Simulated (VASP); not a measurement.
Level of theory: r2SCAN meta-GGA, VASP's PBE PAW potentials (set 64) (plane waves; VASP).

Input for VASP

File KPOINTS:
```
Automatic mesh
0
Gamma
9 9 9
0 0 0
```

### POSCAR
```
HfO2
3.5597260
  0.0000000000   0.7071067361   0.7071067361
  0.7071067361   0.0000000000   0.7071067361
  0.7071067361   0.7071067361   0.0000000000
Hf O
1 2
Cart
  0.0000000000   0.0000000000   0.0000000000
  1.0606601041   1.0606601041   1.0606601041
  0.3535533680   0.3535533680   0.3535533680
```

INCAR:
```
ALGO  =  Normal
EDIFF  =  1E-7
ENCUT  =  520
ISIF  =  2
ISMEAR  =  -5
LASPH  =  .TRUE.
LCHARG  =  .FALSE.
LEFG  =  .TRUE.
LMAXMIX  =  6
LMIXTAU  =  .TRUE.
LORBIT  =  11
LREAL  =  .FALSE.
LWAVE  =  .FALSE.
METAGGA  =  R2SCAN
NEDOS  =  601
NELM  =  100
PREC  =  Accurate
SYSTEM  =  HfO2
```

### KPOINTS_OPT
```
k-points along high-symmetry lines
10
Line-mode
Reciprocal
  0.000000   0.000000   0.000000 ! GAMMA
  0.500000   0.000000   0.500000 ! X

  0.500000   0.000000   0.500000 ! X
  0.625000   0.250000   0.625000 ! U

  0.375000   0.375000   0.750000 ! K
  0.000000   0.000000   0.000000 ! GAMMA

  0.000000   0.000000   0.000000 ! GAMMA
  0.500000   0.500000   0.500000 ! L

  0.500000   0.500000   0.500000 ! L
  0.500000   0.250000   0.750000 ! W

  0.500000   0.250000   0.750000 ! W
  0.500000   0.000000   0.500000 ! X
```

POTCAR, in this order: Hf_pv O (PBE.64 set). Program: vasp_std.

Output of the run:

### OSZICAR
```
       N       E                     dE             d eps       ncg     rms          rms(c)
DAV:   1     0.555562073405E+02    0.55556E+02   -0.13402E+04  1050   0.150E+03
DAV:   2    -0.771760798690E+02   -0.13273E+03   -0.13118E+03  1386   0.326E+02
DAV:   3    -0.805904302386E+02   -0.34144E+01   -0.34124E+01  1337   0.525E+01
DAV:   4    -0.806091919912E+02   -0.18762E-01   -0.18761E-01  1372   0.420E+00
DAV:   5    -0.806093659545E+02   -0.17396E-03   -0.17396E-03  1323   0.355E-01    0.541E+01
DAV:   6    -0.680572692378E+02    0.12552E+02   -0.16455E+01  1246   0.323E+01    0.418E+01
DAV:   7    -0.695619583335E+02   -0.15047E+01   -0.25957E+00  1211   0.144E+01    0.247E+01
DAV:   8    -0.667242988410E+02    0.28377E+01   -0.17730E+00  1050   0.154E+01    0.320E+00
DAV:   9    -0.683405631260E+02   -0.16163E+01   -0.72093E-01  1050   0.103E+01    0.538E+00
DAV:  10    -0.686528878714E+02   -0.31232E+00   -0.80373E-01  1253   0.795E+00    0.280E+00
DAV:  11    -0.685457775689E+02    0.10711E+00   -0.45976E-02  1204   0.194E+00    0.127E+00
DAV:  12    -0.685461970093E+02   -0.41944E-03   -0.11001E-02  1316   0.995E-01    0.766E-01
DAV:  13    -0.685520063089E+02   -0.58093E-02   -0.64653E-03  1183   0.700E-01    0.414E-01
DAV:  14    -0.685512876024E+02    0.71871E-03   -0.80603E-04  1218   0.271E-01    0.352E-01
DAV:  15    -0.685524697721E+02   -0.11822E-02   -0.18742E-03  1302   0.341E-01    0.526E-02
DAV:  16    -0.685525009315E+02   -0.31159E-04   -0.62456E-05  1162   0.790E-02    0.171E-02
DAV:  17    -0.685525107469E+02   -0.98155E-05   -0.13121E-05  1281   0.337E-02    0.993E-03
DAV:  18    -0.685525127168E+02   -0.19698E-05   -0.12033E-06  1204   0.136E-02    0.533E-03
DAV:  19    -0.685525124241E+02    0.29265E-06   -0.49790E-07  1344   0.599E-03    0.852E-04
DAV:  20    -0.685525126531E+02   -0.22894E-06   -0.41888E-08   721   0.276E-03    0.594E-04
DAV:  21    -0.685525126176E+02    0.35420E-07   -0.75283E-09   651   0.830E-04
   1 F= -.68552513E+02 E0= -.68552513E+02  d E =0.000000E+00
       N       E                     dE             ncg
       N       E                     dE             ncg
```

OUTCAR:
```
------------------------ aborting loop because EDIFF is reached ----------------------------------------
  FORCE on cell =-STRESS in cart. coord.  units (eV):
  Direction    XX          YY          ZZ          XY          YZ          ZX
  --------------------------------------------------------------------------------------
  Total       -0.0215289     -0.0215289     -0.0215289     -0.0000000      0.0000000     -0.0000000
  in kB       -1.0814287     -1.0814287     -1.0814287     -0.0000000      0.0000000     -0.0000000
  external PRESSURE =      -1.0814287 kB  Pullay stress =       0.0000000 kB
  volume of cell :       31.90
      direct lattice vectors                 reciprocal lattice vectors
     0.000000000  2.517106233  2.517106233    -0.198640802  0.198640802  0.198640802
     2.517106233  0.000000000  2.517106233     0.198640802 -0.198640802  0.198640802
     2.517106233  2.517106233  0.000000000     0.198640802  0.198640802 -0.198640802
 POSITION                                       TOTAL-FORCE (eV/Angst)
 -----------------------------------------------------------------------------------
      0.00000      0.00000      0.00000         0.000000     -0.000000      0.000000
      3.77566      3.77566      3.77566         0.000000      0.000000      0.000000
      1.25855      1.25855      1.25855        -0.000000     -0.000000     -0.000000
 -----------------------------------------------------------------------------------
    total drift:                                0.000000      0.000000      0.000000
  FREE ENERGIE OF THE ION-ELECTRON SYSTEM (eV)
  ---------------------------------------------------
  free  energy   TOTEN  =       -68.5525126176 eV

  energy  without entropy=      -68.5525126176  energy(sigma->0) =      -68.55251262

 total charge

# of ion       s       p       d       tot
------------------------------------------
    1        0.301   6.595   1.352   8.248
    2        1.568   3.595   0.000   5.162
    3        1.568   3.595   0.000   5.162
--------------------------------------------------
tot          3.437  13.784   1.352  18.573

 Electric field gradients after diagonalization (V/A^2)
 (convention: |V_zz| > |V_xx| > |V_yy|)
----------------------------------------------------------------------
 ion       V_xx      V_yy      V_zz     asymmetry (V_yy - V_xx)/ V_zz
----------------------------------------------------------------------
   1      -0.000    -0.000     0.001       0.000
   2       0.002     0.002    -0.004       0.000
   3       0.002     0.002    -0.004       0.000
```
(Selected blocks of OUTCAR.) All three sites have cubic symmetry, so their electric field gradients are exactly zero; the few thousandths printed are numerical noise.

The structure comes from a computed database's HfO2 entry (Fm-3m); how it stands against other phases isn't given here. It was relaxed first.
